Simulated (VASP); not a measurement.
Input:

```xyz
4
Lattice="2.1455 1.2387 7.3026 -2.1455 1.2387 7.3026 0.0000 -2.4774 7.3026" Properties=species:S:1:pos:R:3 pbc="T T T"
K      0.0000     0.0000    10.9539
La     0.0000     0.0000     0.0000
S      0.0000     0.0000    16.1406
S      0.0000     0.0000     5.7672
```

All values below come from r2SCAN meta-GGA, VASP's PBE PAW potentials (set 64) (plane waves; VASP). Settings: 400 eV cut-off, 6×6×6 Γ-centred mesh, Gaussian smearing of 0.050 eV, potentials K_sv La S.

What does the run give for the energy per atom (σ→0), band gap (on the k-mesh) with the smallest direct gap where there is one?

| Property | Result |
|---|---|
| band gap (on the k-mesh) | 3.02 eV |
| smallest direct gap (on the k-mesh) | 3.27 eV |
| energy per atom (σ→0) | -15.148 eV/atom |

The structure comes from a computed database's KLaS2 entry (R-3m); how it stands against other phases isn't given here. It was relaxed first. The start is the result of an earlier pass.
